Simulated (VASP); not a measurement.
Here is a VASP 6.6.1 calculation.

Contents of INCAR:

```
SYSTEM = Sr2YC6
PREC     = Accurate       ! precision mode
ENCUT    = 520            ! plane-wave cutoff, eV
EDIFF    = 1E-7           ! SCF threshold, eV
ISMEAR   = 0              ! smearing method
SIGMA    = 0.1            ! smearing width, eV
LREAL    = .FALSE.        ! projectors in reciprocal space
LASPH    = .TRUE.         ! aspherical terms in the spheres
NELM     = 100            ! most SCF steps
ALGO     = Normal         ! electronic algorithm
ISIF     = 2              ! what is computed and relaxed
LWAVE    = .FALSE.        ! write WAVECAR
LCHARG   = .TRUE.         ! write CHGCAR
GGA      = PE             ! functional
LELF     = .TRUE.         ! ELF
LVHAR    = .TRUE.       
NBANDS   = 38             ! bands
```

The input KPOINTS:

```
Automatic mesh
0
G
  4 4 4
  0 0 0
```

POSCAR

```
Sr2YC6
1.0
    0.0000000000      4.2361753700      4.2361753700
    4.2361753700      0.0000000000      4.2361753700
    4.2361753700      4.2361753700      0.0000000000
Sr Y C
2 1 6
Direct
    0.7500000000      0.7500000000      0.7500000000
    0.2500000000      0.2500000000      0.2500000000
    0.0000000000      0.0000000000      0.0000000000
    0.7703037400      0.2296962600      0.2296962600
    0.2296962600      0.7703037400      0.2296962600
    0.2296962600      0.7703037400      0.7703037400
    0.7703037400      0.7703037400      0.2296962600
    0.2296962600      0.2296962600      0.7703037400
    0.7703037400      0.2296962600      0.7703037400
```

Potentials or basis: VASP PAW PBE potentials, release 64 (Sr_sv, Y_sv, C).

Run with:

```console
$ cat potpaw_PBE.64/Sr_sv/POTCAR potpaw_PBE.64/Y_sv/POTCAR potpaw_PBE.64/C/POTCAR > POTCAR
$ mpirun -np 1 vasp_std > vasp.out
```

(1) Predict the band gap on the k mesh.

(2) What does it give for the pressure?

(3) Estimate the largest force.

Answers

(1) none (metal or under the smearing width).

(2) 10.3 GPa.

(3) 3.776 eV/Å.

Caveat: forces of over 1 eV/Å show positions far from the minimum, so gaps and moduli don't describe the material at rest.

Run time: the PBE single point behind this (9 atoms in its input) needed 87 s of wall time on one MPI rank of Intel Xeon Platinum 8488C (Sapphire Rapids). The host was shared, so the time is rough.
